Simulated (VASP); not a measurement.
Level of theory: r2SCAN meta-GGA, VASP's PBE PAW potentials (set 64) (plane waves; VASP).

VASP input:

### POSCAR
```
PbF2
1.0
  0.0000000000   2.9591420605   2.9591420605
  2.9591420605   0.0000000000   2.9591420605
  2.9591420605   2.9591420605   0.0000000000
Pb F
1 2
direct
  0.0000000000   0.0000000000   0.0000000000
  0.2500000000   0.2500000000   0.2500000000
  0.7500000000   0.7500000000   0.7500000000
```

INCAR:
```
ALGO = Normal
EDIFF = 1E-7
EDIFFG = -0.01
ENCUT = 600
IBRION = 2
ISIF = 3
ISMEAR = 0
LASPH = .TRUE.
LCHARG = .FALSE.
LMAXMIX = 4
LMIXTAU = .TRUE.
LREAL = .FALSE.
LWAVE = .FALSE.
METAGGA = R2SCAN
NELM = 100
NSW = 40
PREC = Accurate
PSTRESS = 200
SIGMA = 0.05
SYSTEM = PbF2
```

### KPOINTS
```
Automatic mesh
0
Gamma
6 6 6
0 0 0
```

POTCAR, in this order: Pb_d F (PBE.64 set). Program: vasp_std.

Energy and stress use the plane-wave basis of the starting cell.

### Question
Predict the energy per atom (σ→0), volume per atom.

### Answer

| Item | Result |
|---|---|
| energy per atom (σ→0) | -23246 meV/atom |
| volume per atom | 14.56 Å^3/atom |

### OSZICAR
```
...
DAV:   2    -0.697370449026E+02    0.19835E-02   -0.72487E-03   602   0.997E-01    0.757E-02
DAV:   3    -0.697369145360E+02    0.13037E-03   -0.46350E-04   620   0.405E-01    0.253E-02
DAV:   4    -0.697368807566E+02    0.33779E-04   -0.15470E-04   636   0.231E-01    0.874E-03
DAV:   5    -0.697369202805E+02   -0.39524E-04   -0.16695E-05   576   0.494E-02    0.669E-03
DAV:   6    -0.697368957644E+02    0.24516E-04   -0.10733E-05   576   0.446E-02    0.298E-03
DAV:   7    -0.697369223286E+02   -0.26564E-04   -0.81905E-06   576   0.390E-02    0.148E-03
DAV:   8    -0.697369223229E+02    0.57175E-08   -0.83428E-07   576   0.111E-02
   7 F= -.64283010E+02 E0= -.64283010E+02  d E =-.161261E-03
```

The compound is PbF2 in the fluorite structure, the β form. This run relaxes it under an external pressure of 20 GPa, where fluorite is not the stable phase: pressure favours denser structures such as the cotunnite type. The F and E0 on the last OSZICAR line include the pressure–volume term, while the energy in the answer leaves it out. Symmetry was kept, so distortions that lower it aren't found.
